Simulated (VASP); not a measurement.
VASP runs on FeCo (space group Pm-3m) share one base input (LDA (Ceperley-Alder, Perdew-Zunger), plane waves, VASP's LDA PAW potentials (set 64)) and change the settings named in each case.

### INCAR
```
SYSTEM=FeCo
PREC=Accurate; ENCUT=300; LREAL=.FALSE.
LASPH=.TRUE.
EDIFF=1E-6; NELM=100; ALGO=Normal
LMAXMIX=4
ISMEAR=-1; SIGMA=0.1
ISPIN=2
ISIF=2
LWAVE=.FALSE.; LCHARG=.FALSE.; LORBIT=11
```

POSCAR:
```
FeCo
1
    2.8086520000     0.0000000000     0.0000000000
    0.0000000000     2.8086520000     0.0000000000
    0.0000000000     0.0000000000     2.8086520000
Fe Co
1 1
Direct
  0.0000000000   0.0000000000   0.0000000000
  0.5000000000   0.5000000000   0.5000000000
```

**KPOINTS**
```
Regular mesh
0
G
15 15 15
0 0 0
```

POTCAR, in this order: Fe Co (LDA.64 set). Program: vasp_std. The INCAR's line for the spin-polarised start is left out here.

```tsv
change	E (eV/atom)	P (GPa)	moment (μB)	−TS (eV)
base run	-8.6272	-11.45	4.30	-0.0608
KPOINTS 1×1×1 Γ-centred mesh	-11.8301	-34.68	4.99	-0.0069
KPOINTS 2×2×2 Γ-centred mesh	-7.6013	-2.96	4.30	-0.1334
KPOINTS 3×3×3 Γ-centred mesh	-8.7515	-12.47	4.35	-0.0483
KPOINTS 4×4×4 Γ-centred mesh	-8.5618	-8.02	4.67	-0.0676
KPOINTS 5×5×5 Γ-centred mesh	-8.6474	-10.40	4.43	-0.0517
KPOINTS 7×7×7 Γ-centred mesh	-8.6334	-12.05	4.25	-0.0588
KPOINTS 8×8×8 Γ-centred mesh	[?]	[?]	[?]	[?]
KPOINTS 9×9×9 Γ-centred mesh	-8.6319	-11.88	4.29	-0.0559
KPOINTS 11×11×11 Γ-centred mesh	-8.6285	-11.43	4.31	-0.0593
KPOINTS 13×13×13 Γ-centred mesh	-8.6274	-11.50	4.29	-0.0609
KPOINTS 18×18×18 Γ-centred mesh	-8.6266	-11.33	4.31	-0.0616
KPOINTS 23×23×23 Γ-centred mesh	-8.6268	-11.38	4.30	-0.0613
```

Q: What belongs in the gaps?

A: 
- KPOINTS 8×8×8 Γ-centred mesh, E (eV/atom): -8.6216
- KPOINTS 8×8×8 Γ-centred mesh, P (GPa): -11.28
- KPOINTS 8×8×8 Γ-centred mesh, moment (μB): 4.32
- KPOINTS 8×8×8 Γ-centred mesh, −TS (eV): -0.0638

Energies of different potentials or functionals have different zeros.  The run has a spin-polarised start.

The structure comes from a computed database's FeCo entry; how it stands against other phases isn't given here. The cell was rescaled from that entry and not relaxed at this level. The pressures include Pulay stress from the low 300 eV cutoff, which a denser k-mesh doesn't remove, so they show convergence with the mesh only.
